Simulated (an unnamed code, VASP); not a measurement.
# PbI2 (1T-PbI2 monolayer) in two plane-wave programs, part 2 of 2

One calculation is typed for both programs; each brings its own data sets and cutoff. How far apart do they land?

VASP 6.6.1 and the unnamed code.

So far: The structure; the unnamed code: band structure, PBE with D3(BJ), spin-orbit coupling.

**3. VASP: band structure, PBE with D3(BJ), spin-orbit coupling**

Level of this step: PBE with D3(BJ), spin-orbit coupling; plane waves and PAW (Pb, I) (VASP).

The same cell, functional, mesh and smearing now go to VASP, with its own data sets and cutoff.

Lines of VASP's logs that name or quote its potential files are left out.

Contents of INCAR:

```
SYSTEM = PbI2
PREC = Normal
ENCUT = 350
EDIFF = 1E-06
NELM = 120
ISMEAR = 0
SIGMA = 0.03
LREAL = .FALSE.
ALGO = Fast
GGA = PE
IVDW = 12
LNONCOLLINEAR = .TRUE.
MAGMOM = 0 0 0 0 0 0 0 0 0
NBANDS = 30
GGA_COMPAT = .FALSE.
LASPH = .TRUE.
LSORBIT = .TRUE.
LWAVE = .FALSE.
LCHARG = .FALSE.
KPAR = 4
IDIPOL = 3
LDIPOL = .TRUE.
DIPOL = 0.5 0.5 0.5
```

Contents of POSCAR:

```
PbI2
1.0
    4.5353167544      0.0000000000      0.0000000000
   -2.2676583772      3.9276995235      0.0000000000
    0.0000000000      0.0000000000     22.0000000000
Pb I
1 2
Direct
    0.0000000000      0.0000000000      0.5000000000
    0.3333333333      0.6666666667      0.4134121225
    0.6666666667      0.3333333333      0.5865878775
```

Contents of KPOINTS:

```
Automatic mesh
0
Gamma
9 9 1
0 0 0
```

Contents of KPOINTS_OPT:

```
Line mode
14
Line-mode
Reciprocal
  0.00000000   0.00000000   0.00000000 GAMMA
  0.50000000   0.00000000   0.00000000 M

  0.50000000   0.00000000   0.00000000 M
  0.33333333   0.33333333   0.00000000 K

  0.33333333   0.33333333   0.00000000 K
  0.00000000   0.00000000   0.00000000 GAMMA
```

Potentials, in the order of the species: Pb and I (PBE family, release 64).

Command:

```
$ mpirun -np 4 vasp_ncl
```

Numbers of over 12 decimals in the logs are rounded to 6 here.

Output:

```text
[banner, memory and clock lines left out]
running    4 mpi-ranks, on    1 nodes
 distrk:  each k-point on    1 cores,    4 groups
 distr:  one band on    1 cores,    1 groups

 POSCAR found type information on POSCAR PbI
 POSCAR found :  2 types and       3 ions
 LDA part: xc-table for (Slater+PW92), standard interpolation
 POSCAR, INCAR and KPOINTS ok, starting setup
 FFT: planning ... GRIDC
 FFT: planning ... GRID_SOFT
 FFT: planning ... GRID
 WAVECAR not read
 entering main loop
       N       E                     dE             d eps       ncg     rms          rms(c)
DAV:   1     0.116786391952E+03    0.11679E+03   -0.40468E+03   728   0.591E+02
DAV:   2     0.976518433141E+01   -0.10702E+03   -0.10281E+03  1142   0.123E+02
DAV:   3    -0.848232939378E+01   -0.18248E+02   -0.18127E+02   900   0.571E+01
DAV:   4    -0.921011120163E+01   -0.72778E+00   -0.72719E+00   936   0.146E+01
DAV:   5    -0.922251490007E+01   -0.12404E-01   -0.12403E-01   982   0.241E+00    0.965E+00
RMM:   6    -0.906716309137E+01    0.15535E+00   -0.19303E-01   807   0.172E+00    0.621E+00
RMM:   7    -0.906313112918E+01    0.40320E-02   -0.85868E-02   848   0.118E+00    0.384E+00
RMM:   8    -0.907326430400E+01   -0.10133E-01   -0.20057E-02   918   0.669E-01    0.412E-01
RMM:   9    -0.906762002453E+01    0.56443E-02   -0.81268E-03   836   0.404E-01    0.263E-01
RMM:  10    -0.906773621308E+01   -0.11619E-03   -0.11676E-03   847   0.175E-01    0.135E-01
RMM:  11    -0.906773638083E+01   -0.16775E-06   -0.24355E-04   884   0.917E-02    0.409E-02
RMM:  12    -0.906774613179E+01   -0.97510E-05   -0.36447E-05   979   0.375E-02    0.203E-02
RMM:  13    -0.906775213152E+01   -0.59997E-05   -0.61843E-06   950   0.163E-02    0.192E-02
RMM:  14    -0.906776879446E+01   -0.16663E-04   -0.26771E-06   840   0.892E-03    0.188E-02
RMM:  15    -0.906778922262E+01   -0.20428E-04   -0.39475E-06   891   0.111E-02    0.113E-02
RMM:  16    -0.906778693959E+01    0.22830E-05   -0.59143E-07   624   0.414E-03    0.233E-03
RMM:  17    -0.906779012714E+01   -0.31875E-05   -0.37256E-07   580   0.295E-03    0.447E-03
RMM:  18    -0.906780780649E+01   -0.17679E-04   -0.36345E-07   708   0.304E-03    0.321E-03
RMM:  19    -0.906781988453E+01   -0.12078E-04   -0.14008E-07   624   0.145E-03    0.434E-03
RMM:  20    -0.906782208945E+01   -0.22049E-05   -0.33003E-08   460   0.105E-03    0.202E-03
RMM:  21    -0.906782401701E+01   -0.19276E-05   -0.84196E-08   533   0.127E-03    0.391E-04
RMM:  22    -0.906782518862E+01   -0.11716E-05   -0.10189E-08   412   0.795E-04    0.665E-04
RMM:  23    -0.906782532605E+01   -0.13744E-06    0.00000E+00   338   0.703E-04
   1 F= -.97238805E+01 E0= -.97238805E+01  d E =-.152592E-13  mag=     0.0000     0.0000    -0.0000
 Start KPOINTS_OPT (optional k-point list driver)
k-point batch [1-12\42]
       N       E                     dE             ncg
DAV:   1    -0.179870489875E+03   -0.18175E+04      720
DAV:   2    -0.142521389031E+04   -0.12453E+04     1110
DAV:   3    -0.164803980801E+04   -0.22283E+03      936
DAV:   4    -0.165677462483E+04   -0.87348E+01      938
DAV:   5    -0.165689425480E+04   -0.11963E+00      986
DAV:   6    -0.165689674602E+04   -0.24912E-02      932
DAV:   7    -0.165689682235E+04   -0.76331E-04      986
DAV:   8    -0.165689682571E+04   -0.33618E-05      758
DAV:   9    -0.165689682590E+04   -0.18215E-06      522
[...]
k-point batch [37-42\42]
       N       E                     dE             ncg
DAV:   1     0.167764206305E+04   -0.33530E+03      384
DAV:   2     0.108685465961E+04   -0.59079E+03      554
DAV:   3     0.984535500255E+03   -0.10232E+03      464
DAV:   4     0.980978521132E+03   -0.35570E+01      460
DAV:   5     0.980915673093E+03   -0.62848E-01      488
DAV:   6     0.980914436948E+03   -0.12361E-02      454
DAV:   7     0.980914397671E+03   -0.39277E-04      494
DAV:   8     0.980914396041E+03   -0.16296E-05      388
DAV:   9     0.980914395952E+03   -0.89130E-07      270
```

OUTCAR, selected parts (step 3):

```text
ion  position               nearest neighbor table
   1  0.000  0.000  0.500-   2 3.24   3 3.24   2 3.24   3 3.24   3 3.24   2 3.24
   2  0.333  0.667  0.413-   1 3.24   1 3.24   1 3.24
   3  0.667  0.333  0.587-   1 3.24   1 3.24   1 3.24

  LATTYP: Found a hexagonal cell.
 ALAT       =     4.5353167544
 C/A-ratio  =     4.8508188493

 Subroutine GETGRP returns: Found 12 space group operations
 (whereof 12 operations were pure point group operations)

The static configuration has the point symmetry D_3d.

 Found     12 irreducible k-points:

   k-points           NKPTS =     12   k-points in BZ     NKDIM =     12   number of bands    NBANDS=     30

   dimension x,y,z NGX =    24 NGY =   24 NGZ =  108
   dimension x,y,z NGXF=    48 NGYF=   48 NGZF=  216

   ENCUT  =  350.0 eV  25.72 Ry    5.07 a.u.   6.92  6.92 33.56*2*pi/ulx,y,z

   NELECT =      18.0000    total number of electrons

 k-points in reciprocal lattice and weights: Automatic mesh
   0.00000000  0.00000000  0.00000000       0.012
   0.11111111  0.00000000  0.00000000       0.074
   0.22222222  0.00000000  0.00000000       0.074
   0.33333333  0.00000000  0.00000000       0.074
   0.44444444  0.00000000  0.00000000       0.074
   0.11111111  0.11111111  0.00000000       0.074
   0.22222222  0.11111111  0.00000000       0.148
   0.33333333  0.11111111  0.00000000       0.148
   0.44444444  0.11111111  0.00000000       0.074
   0.22222222  0.22222222  0.00000000       0.074
   0.33333333  0.22222222  0.00000000       0.148
   0.33333333  0.33333333  0.00000000       0.025

 dipolmoment           0.000000      0.000000     -0.000000 electrons x Angstroem

 average (electrostatic) potential at core
       1 -50.3067       2 -98.3495       3 -98.3495

 E-fermi :  -3.4149

 k-point     1 :       0.0000    0.0000    0.0000
  band No.  band energies     occupation
    ...
     14      -4.0849      1.00000
     15      -3.8956      1.00000
     16      -3.8956      1.00000
     17      -3.8116      1.00000
     18      -3.8116      1.00000
     19      -1.6109      0.00000
     20      -1.6109      0.00000
     21      -0.2759      0.00000
     22      -0.2759      0.00000
     23       0.3972      0.00000
    ...

 k-point     2 :       0.1111    0.0000    0.0000
  band No.  band energies     occupation
    ...
     14      -4.2964      1.00000
     15      -4.0784      1.00000
     16      -4.0784      1.00000
     17      -3.6013      1.00000
     18      -3.6013      1.00000
     19      -1.3306      0.00000
     20      -1.3306      0.00000
     21      -0.1107      0.00000
     22      -0.1107      0.00000
     23       0.3605      0.00000
    ...

 k-point     3 :       0.2222    0.0000    0.0000
  band No.  band energies     occupation
    ...
     14      -4.6493      1.00000
     15      -4.1411      1.00000
     16      -4.1411      1.00000
     17      -3.6236      1.00000
     18      -3.6236      1.00000
     19      -0.9897      0.00000
     20      -0.9897      0.00000
     21       0.1894      0.00000
     22       0.1894      0.00000
     23       0.6037      0.00000
    ...

 Edisp (eV)   -0.65606

  Total       0.02480     0.02480     0.10196     0.00000     0.00000     0.00000
  in kB       0.10141     0.10141     0.41685     0.00000     0.00000     0.00000
  external pressure =        0.21 kB  Pullay stress =        0.00 kB

  energy-cutoff  :      350.00
  volume of cell :      391.89
      direct lattice vectors                 reciprocal lattice vectors
     4.535316754  0.000000000  0.000000000     0.220491766  0.127300980  0.000000000
    -2.267658377  3.927699523  0.000000000     0.000000000  0.254601961  0.000000000
     0.000000000  0.000000000 22.000000000     0.000000000  0.000000000  0.045454545

 POSITION                                       TOTAL-FORCE (eV/Angst)
 -----------------------------------------------------------------------------------
      0.00000      0.00000     11.00000        -0.000000      0.000000     -0.000000
     -0.00000      2.61847      9.09507        -0.000000     -0.000000     -0.031718
      2.26766      1.30923     12.90493         0.000000      0.000000      0.031718
 -----------------------------------------------------------------------------------
    total drift:                                0.000000     -0.000000     -0.000000

  FREE ENERGIE OF THE ION-ELECTRON SYSTEM (eV)
  ---------------------------------------------------
  free  energy   TOTEN  =        -9.7238805235 eV

  energy  without entropy=       -9.7238805235  energy(sigma->0) =       -9.72388052

 vacuum level on the upper side and lower side of the slab         2.519         2.519

 Spin-Orbit-Coupling matrix elements
 Ion:    1  E_soc:     -0.3766423
 Ion:    2  E_soc:     -0.2801319
 Ion:    3  E_soc:     -0.2801319

[... 3 further parts left out ...]
```

VASP adds spin-orbit coupling inside the spheres on scalar-relativistic partial waves, which describe the 6p1/2 states imperfectly, so such gaps can be off by a tenth of an eV or more. The data set Pb keeps the semicore shell frozen, which is cheaper and a little less accurate.

**4. Side by side**

Known differences besides the PAW data sets themselves: spin-orbit coupling enters by fully relativistic files in the unnamed code and inside the spheres in VASP; the data sets hold 48 valence electrons in the unnamed code (fully relativistic PAW (standard-fr) files) and 18 in VASP; the cutoff is 420 eV in the unnamed code and 350 eV in VASP (PREC = Normal). Total energies have different zeros and are not compared.

The two programs side by side:

```csv
quantity,unnamed code,VASP,difference
gap over the path points (eV),1.816,1.950,-0.134
```

Levels at points of the path, from each program's valence-band top (eV; 8 filled, then empty):

| k (reciprocal lattice) | unnamed code | VASP |
| --- | --- | --- |
| 0.000 0.000 0.000 | -0.80 -0.80 -0.52 -0.52 -0.33 -0.33 -0.24 -0.24 1.82 1.82 3.28 3.28 3.98 3.98 | -0.79 -0.79 -0.52 -0.52 -0.33 -0.33 -0.25 -0.25 1.95 1.95 3.29 3.29 3.96 3.96 |
| 0.038 0.000 0.000 | -0.81 -0.81 -0.57 -0.57 -0.37 -0.37 -0.19 -0.19 1.86 1.86 3.30 3.30 3.97 3.97 | -0.81 -0.81 -0.57 -0.57 -0.37 -0.37 -0.20 -0.20 1.99 1.99 3.31 3.31 3.95 3.95 |
| 0.077 0.000 0.000 | -0.86 -0.86 -0.65 -0.65 -0.45 -0.45 -0.10 -0.10 1.97 1.97 3.37 3.37 3.94 3.94 | -0.86 -0.86 -0.65 -0.65 -0.46 -0.46 -0.11 -0.11 2.11 2.11 3.37 3.37 3.92 3.92 |
| 0.154 0.000 0.000 | -1.06 -1.06 -0.88 -0.88 -0.56 -0.56 0.00 0.00 2.25 2.25 3.58 3.58 3.98 3.98 | -1.06 -1.06 -0.88 -0.88 -0.55 -0.55 0.00 0.00 2.38 2.38 3.58 3.58 3.97 3.97 |
| 0.192 0.000 0.000 | -1.16 -1.16 -1.00 -1.00 -0.57 -0.57 -0.02 -0.02 2.37 2.37 3.68 3.68 4.08 4.08 | -1.16 -1.16 -1.00 -1.00 -0.57 -0.57 -0.02 -0.02 2.50 2.50 3.68 3.68 4.07 4.07 |
| 0.269 0.000 0.000 | -1.34 -1.34 -1.19 -1.19 -0.59 -0.59 -0.16 -0.16 2.56 2.56 3.82 3.82 4.30 4.30 | -1.33 -1.33 -1.19 -1.19 -0.59 -0.59 -0.16 -0.16 2.67 2.67 3.83 3.83 4.29 4.29 |
| 0.308 0.000 0.000 | -1.42 -1.42 -1.26 -1.26 -0.60 -0.60 -0.25 -0.25 2.62 2.62 3.86 3.86 4.36 4.36 | -1.41 -1.41 -1.25 -1.25 -0.61 -0.61 -0.26 -0.26 2.73 2.73 3.87 3.87 4.34 4.34 |
| 0.346 0.000 0.000 | -1.48 -1.48 -1.32 -1.32 -0.62 -0.62 -0.34 -0.34 2.67 2.67 3.88 3.88 4.37 4.37 | -1.48 -1.48 -1.31 -1.31 -0.62 -0.62 -0.34 -0.34 2.78 2.78 3.90 3.90 4.36 4.36 |
| 0.423 0.000 0.000 | -1.55 -1.55 -1.43 -1.43 -0.65 -0.65 -0.45 -0.45 2.72 2.72 3.91 3.91 4.36 4.36 | -1.54 -1.54 -1.42 -1.42 -0.65 -0.65 -0.45 -0.45 2.82 2.82 3.93 3.93 4.35 4.35 |
| 0.462 0.000 0.000 | -1.55 -1.55 -1.48 -1.48 -0.66 -0.66 -0.47 -0.47 2.73 2.73 3.91 3.91 4.35 4.35 | -1.54 -1.54 -1.48 -1.48 -0.67 -0.67 -0.47 -0.47 2.83 2.83 3.93 3.93 4.34 4.34 |

At this near-relaxed geometry the largest component of a force difference is 21 meV/Å. Among the levels compared (up to four filled and three empty ones at each point), filled levels agree within 23 meV and empty ones within 136 meV.

**5. Results**

```
difference in gap over the path points (band structure, PBE with D3(BJ), spin-orbit coupling) : -0.13 eV
r.m.s. force difference (band structure, PBE with D3(BJ), spin-orbit coupling)                : 9.8 meV/Å
```

**Reading.** The difference in gap over the path points is -0.13 eV (band structure, PBE with D3(BJ), spin-orbit coupling), beyond the 0.08 eV picked in this series as the mark of a large difference. 6 further runs on this material are not shown. Differences of this kind measure data sets and numerical settings, not the functional's error against experiment.

[Lines on the potential files, build, host, timing and source positions are cut from VASP's logs without a mark.]

[Logs are printed without paths, hosts, clocks, repeated set-up lines and the standing remarks that a program may print on its own settings, such as how far it seeks lower states.]

[Hosts, paths, dates, database ids (printed as entryN), source tags and the programs' standing remarks are cut or masked in the printed files.]
